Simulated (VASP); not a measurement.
InN (relaxed from the wurtzite structure, space group P6_3mc) is relaxed at rising pressure, each step from the one before. Symmetry mostly holds the structure type, and other phases were not tried. The k-mesh and smearing change between 10 and 20 GPa, which can leave a small step in the series.

Here is the system:

InN is taken in the hexagonal space group P6₃mc (No. 186), the wurtzite structure, Pearson symbol hP4. Cell: a = 3.539 Å, b = 3.539 Å, c = 5.715 Å, α = 90.00°, β = 90.00°, γ = 120.00°. In on 2b is surrounded by 4 N at 2.157–2.166 Å (tetrahedral). N on 2b is surrounded by 4 In at 2.157–2.166 Å (tetrahedral). (Neighbours: up to the widest gap in distance over summed covalent radii, below 1.35, at either atom; cation-cation and far metal-metal contacts left out.)

Method: PBEsol GGA, VASP's PBE PAW potentials (set 64) (plane waves; VASP). Run with 620 eV cut-off, potentials In_d N. Up to 10 GPa: 10×10×6 Γ-centred mesh, first-order Methfessel-Paxton smearing of 0.10 eV. From 20 GPa: 8×8×4 Γ-centred mesh, Gaussian smearing of 0.05 eV.

| P (GPa) | V (Å³/atom) | H − H(0) (eV/atom) | space group | k-mesh |
|---|---|---|---|---|
| 0 | 15.49 | 0.000 | P6_3mc | 10×10×6 |
| 5 | 14.97 | 0.476 | P6_3mc | 10×10×6 |
| 10 | 14.54 | 0.936 | P6_3mc | 10×10×6 |
| 20 | 13.82 | 1.822 | P6_3mc | 8×8×4 |
| 30 | 13.26 | 2.667 | P6_3mc | 8×8×4 |
| 45 | 12.58 | 3.876 | P6_3mc | 8×8×4 |

Pressures at which the relaxation failed are left out.

The structure was generated: InN was put into the wurtzite type (P6_3mc), which is its known phase at ambient pressure. Under high pressure InN turns to the rock-salt type, so the rows at the highest pressures follow wurtzite past its stable range.
